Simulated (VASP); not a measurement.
Crystal: SbPd3.

```
CELL_PARAMETERS angstrom
0.00000 3.19500 3.19500
3.19500 0.00000 3.19500
3.19500 3.19500 0.00000
ATOMIC_POSITIONS crystal
Sb 0.00000 0.00000 0.00000
Pd 0.50000 0.50000 0.50000
Pd 0.25000 0.25000 0.25000
Pd 0.75000 0.75000 0.75000
```

```yaml
Program: VASP 6.6.1
Task: relaxation of cell and atoms
Functional: PBEsol
Potentials_or_basis: VASP PAW PBE potentials, release 64 (Sb, Pd)
Cutoff: 500 eV
k_mesh: 6 × 6 × 6
Occupations: gaussian, width 0.05 eV
Spin: no spin polarisation
```

At the start: pressure -4.3 GPa; volume 16.31 Å³/atom.

Q: How do energy, volume and symmetry change on relaxing?

A: Over 3 steps the energy falls by 5.9 meV/atom and the volume is 15.88 Å³/atom (-2.6 %); space group Fm-3m (No. 225, to 0.1 Å) before and after.

The path:
| step | energy change (eV) | largest force (eV/Å) | pressure (GPa) | volume (Å³) |
| --- | --- | --- | --- | --- |
| 1 | 0.0000 | 0.0000 | -4.29 | 65.23 |
| 2 | 0.0273 | 0.0000 | 7.30 | 61.19 |
| 3 | -0.0236 | 0.0000 | -0.04 | 63.54 |

Final structure:
```
CELL_PARAMETERS angstrom
0.00000 3.16712 3.16712
3.16712 0.00000 3.16712
3.16712 3.16712 0.00000
ATOMIC_POSITIONS crystal
Sb 0.00000 0.00000 0.00000
Pd 0.50000 0.50000 0.50000
Pd 0.25000 0.25000 0.25000
Pd 0.75000 0.75000 0.75000
```

Caveat: the PAW data sets were made with another functional, which shifts forces and pressure a little.

The PBEsol cell relaxation behind this (4 atoms in its input) needed 2.4 min (wall time) on one MPI rank of AMD EPYC 7571. Launch command: `mpirun -np 1 vasp_std > vasp.out`. The host was shared with other jobs, which can slow a run.
